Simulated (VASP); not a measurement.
A cell of Mg$_{2}$Si (antifluorite) near equilibrium:

```
CELL_PARAMETERS angstrom
      0.00000     3.16078     3.16078
      3.16078     0.00000     3.16078
      3.16078     3.16078     0.00000
ATOMIC_POSITIONS crystal
  Mg 0.25000 0.25000 0.25000
  Mg 0.75000 0.75000 0.75000
  Si 0.00000 0.00000 0.00000
```

The numbers are results of PBEsol GGA, VASP's PBE PAW potentials (set 64) (plane waves; VASP 6.6.1), not measurements.

```csv
run,ΔE (meV/atom),σxx,σyy,σzz,"largest shear component, with its sign (GPa)",gap (eV)
as it is,0.0,0.06,0.06,0.06,0.00,0.10
after one change,2.9,-0.42,-0.42,-2.23,0.00,0.07
```
Stress is in GPa, positive when the cell is compressed; gaps are those on the k-mesh, and 0.00 means metallic.

Q: What was changed between the two runs?
(A) uniaxial strain of +2.0 % along z
(B) biaxial strain of +4.0 % in the xz plane
(C) shear strain γ_xz = +3.0 %
(D) biaxial strain of -1.5 % in the xy plane

A: A, uniaxial strain of +2.0 % along z

The compound is Mg2Si in the antifluorite structure.
